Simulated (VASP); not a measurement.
WO3 (space group Pm-3m): the band gap from VASP (plane waves, PAW) at several levels of theory. Gaps are without spin-orbit coupling. Each level names its cell: its own relaxed one, PBE's, or the starting one. A gap is the smallest over the k-mesh and a band path; hybrids may have named points in place of the path, and GW has the mesh alone.

```csv
level,band gap (eV)
PBEsol (own cell),0.54
HSE06 (PBE cell),1.59
```

The cell of the PBEsol (own cell) run:

```yaml
crystal:
  lattice:
    - [3.80824, 0.00000, 0.00000]
    - [0.00000, 3.80824, 0.00000]
    - [0.00000, 0.00000, 3.80824]
  atoms:
    - { symbol: W, position: [0.00000, 0.00000, 0.00000] }
    - { symbol: O, position: [0.00000, 0.00000, 0.50000] }
    - { symbol: O, position: [0.50000, 0.00000, 0.00000] }
    - { symbol: O, position: [0.00000, 0.50000, 0.00000] }
```

Only levels that ran to the end are used. Left out are those held back, those with too coarse a band path, GW runs whose mesh misses a band edge, hybrids' fits of cells that aren't cubic and levels without matching references; a question may draw on a part of the rest.

The structure comes from a computed database's WO3 entry (Pm-3m); it is the ideal cubic perovskite, held by symmetry. PBEsol gives it imaginary phonon modes at Γ, so it is a saddle point and not a minimum. WO3's real phases at room temperature and below are distorted and have wider gaps, so these values shouldn't be set against measured ones.
